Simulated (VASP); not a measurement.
These are RPBE GGA, VASP's PBE PAW potentials (set 64) (plane waves; VASP 6.6.1) values and carry that method's errors.

Input for VASP

POSCAR:
```
PtTe2
1
    2.0506506542    -3.5518307249     0.0000000000
    2.0506506542     3.5518307249     0.0000000000
    0.0000000000     0.0000000000     5.6751231680
Te Pt
2 1
Direct
  0.3333330000   0.6666670000   0.2411895579
  0.6666670000   0.3333330000   0.7588104421
  0.0000000000   0.0000000000   0.0000000000
```

### INCAR
```
SYSTEM = PtTe2
PREC = Accurate
ENCUT = 520
EDIFF = 1E-7
NELM = 100
ALGO = Normal
LREAL = .FALSE.
LASPH = .TRUE.
ISMEAR = 1
SIGMA = 0.1
GGA = RP
LMAXMIX = 6
LWAVE = .FALSE.
LCHARG = .FALSE.
ISIF = 4
IBRION = 2
NSW = 30
EDIFFG = -0.01
```

### KPOINTS
```
Automatic mesh
0
Gamma
9 9 6
0 0 0
```

POTCAR, in this order: Te Pt (PBE.64 set). Program: vasp_std.

Unless said otherwise, spin-orbit coupling is left out, though it shifts the bands of the heavy elements here.

Task: What does the run give for the energy per atom (σ→0), band gap (on the k-mesh)?

Result: 
```yaml
energy per atom (σ→0): -4066 meV/atom
band gap (on the k-mesh): none (metal, semimetal or under 0.01 eV)
```

OSZICAR:
```
...
DAV:  10    -0.121996352876E+02   -0.47443E-03   -0.18200E-03  2119   0.314E-01    0.104E-01
DAV:  11    -0.121996263597E+02    0.89279E-05   -0.16047E-04  2441   0.120E-01    0.575E-02
DAV:  12    -0.121996411120E+02   -0.14752E-04   -0.29682E-05  2035   0.375E-02    0.354E-02
DAV:  13    -0.121996470616E+02   -0.59496E-05   -0.14449E-05  2280   0.248E-02    0.720E-03
DAV:  14    -0.121996474337E+02   -0.37204E-06   -0.19378E-06  2238   0.113E-02    0.157E-03
DAV:  15    -0.121996479421E+02   -0.50848E-06   -0.81692E-07  2175   0.587E-03    0.185E-03
DAV:  16    -0.121996479699E+02   -0.27738E-07   -0.15841E-08  1679   0.892E-04
   1 F= -.12199648E+02 E0= -.12198941E+02  d E =-.121996E+02
```

The compound is PtTe2 in the 1T layered structure. It was relaxed first with RPBE, which changed the volume by +13 % from the starting cell, mostly along c (5.22 to 5.68 Å). RPBE lacks the dispersion forces that help to bind the layers, so this swelling is a fault of the method, and the energy and bands belong to the swollen cell.
